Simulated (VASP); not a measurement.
Method: PBE GGA, VASP's PBE PAW potentials (set 64) (plane waves; VASP).

Input for VASP

INCAR:
```
ALGO=Normal
EDIFF=1E-6
ENCUT=300
GGA=PE
ISIF=2
ISMEAR=-1
LASPH=T
LCHARG=F
LMAXMIX=4
LREAL=F
LWAVE=F
NELM=100
PREC=Accurate
SIGMA=0.1
SYSTEM=Tl
```

**KPOINTS**
```
Automatic mesh
0
G
 10 10 5
0 0 0
```

**POSCAR**
```
Tl
1
    3.4973400000     0.0000000000     0.0000000000
   -1.7486700000     3.0287850000     0.0000000000
    0.0000000000     0.0000000000     5.6465600000
Tl
2
Direct
  0.3300630000   0.6681820000   0.2506650000
  0.6699370000   0.3318180000   0.7493350000
```

POTCAR, in this order: Tl_d (PBE.64 set). Program: vasp_std.

Output of the run:

File OUTCAR:
```
 ion  position               nearest neighbor table
   1  0.330  0.668  0.251-   2 3.45   2 3.46   2 3.47   2 3.47   2 3.48   2 3.49
   2  0.670  0.332  0.749-   1 3.45   1 3.46   1 3.47   1 3.47   1 3.48   1 3.49
  LATTYP: Found a hexagonal cell.
 ALAT       =     3.4973400000
 C/A-ratio  =     1.6145298999
 Subroutine PRICEL returns:
 Original cell was already a primitive cell.
 Subroutine GETGRP returns: Found  2 space group operations
The static configuration has the point symmetry S_2 .
The dynamic configuration has the point symmetry S_2 .
 Subroutine INISYM returns: Found  2 space group operations
 Subroutine IBZKPT returns following result:
 Found    252 irreducible k-points:

 Following reciprocal coordinates:
            Coordinates               Weight
  0.000000  0.000000  0.000000      1.000000
  0.100000  0.000000  0.000000      2.000000
  0.000000  0.100000  0.000000      2.000000
 -0.100000  0.100000  0.000000      2.000000
  0.200000  0.000000  0.000000      2.000000
  0.000000  0.200000  0.000000      2.000000
 -0.200000  0.200000  0.000000      2.000000
  0.300000 -0.000000  0.000000      2.000000
...
```

OSZICAR:
```
       N       E                     dE             d eps       ncg     rms          rms(c)
DAV:   1     0.857249126391E+02    0.85725E+02   -0.10969E+04  9177   0.936E+02
DAV:   2    -0.320694245204E+01   -0.88932E+02   -0.87870E+02  9454   0.219E+02
DAV:   3    -0.449158114245E+01   -0.12846E+01   -0.12770E+01 10063   0.242E+01
DAV:   4    -0.449837247160E+01   -0.67913E-02   -0.67899E-02  9495   0.184E+00
DAV:   5    -0.449844433751E+01   -0.71866E-04   -0.71866E-04  9607   0.187E-01    0.280E+00
DAV:   6    -0.446181206579E+01    0.36632E-01   -0.70847E-02  8896   0.220E+00    0.197E+00
DAV:   7    -0.445485507872E+01    0.69570E-02   -0.35064E-02  8806   0.154E+00    0.608E-01
DAV:   8    -0.445424090726E+01    0.61417E-03   -0.29550E-03  8769   0.440E-01    0.316E-02
DAV:   9    -0.445424795409E+01   -0.70468E-05   -0.16703E-05 10192   0.363E-02    0.991E-03
DAV:  10    -0.445425368878E+01   -0.57347E-05   -0.57370E-06  7296   0.211E-02    0.235E-03
DAV:  11    -0.445425391527E+01   -0.22649E-06   -0.41094E-07  4499   0.576E-03
   1 F= -.44542539E+01 E0= -.44347430E+01  d E =-.390219E-01
```

### OUTCAR
```
------------------------ aborting loop because EDIFF is reached ----------------------------------------
  FORCE on cell =-STRESS in cart. coord.  units (eV):
  Direction    XX          YY          ZZ          XY          YZ          ZX
  --------------------------------------------------------------------------------------
  Total        0.3528479      0.3637934      0.4687029      0.0162139      0.0000647     -0.0003387
  in kB        9.4516552      9.7448486     12.5550365      0.4343192      0.0017342     -0.0090731
  external PRESSURE =      10.5838468 kB  Pullay stress =       0.0000000 kB
  volume of cell :       59.81
      direct lattice vectors                 reciprocal lattice vectors
     3.497340000  0.000000000  0.000000000     0.285931594  0.165082698  0.000000000
    -1.748670000  3.028785000  0.000000000     0.000000000  0.330165396  0.000000000
     0.000000000  0.000000000  5.646560000     0.000000000  0.000000000  0.177098977
 POSITION                                       TOTAL-FORCE (eV/Angst)
 -----------------------------------------------------------------------------------
     -0.01409      2.02378      1.41539         0.007115     -0.002195     -0.018888
      1.76276      1.00501      4.23117        -0.007115      0.002195      0.018888
 -----------------------------------------------------------------------------------
    total drift:                               -0.000000      0.000000     -0.000000
  FREE ENERGIE OF THE ION-ELECTRON SYSTEM (eV)
  ---------------------------------------------------
  free  energy   TOTEN  =        -4.4542539153 eV

  energy  without entropy=       -4.4152319895  energy(sigma->0) =       -4.43474295
```
(Selected blocks of OUTCAR.)

At this cut-off the stress carries a Pulay error, which pulls relaxed volumes low.

The structure comes from a computed database's Tl entry; how it stands against other phases isn't given here. The cell was not relaxed at this level, atoms are displaced from their ideal sites.
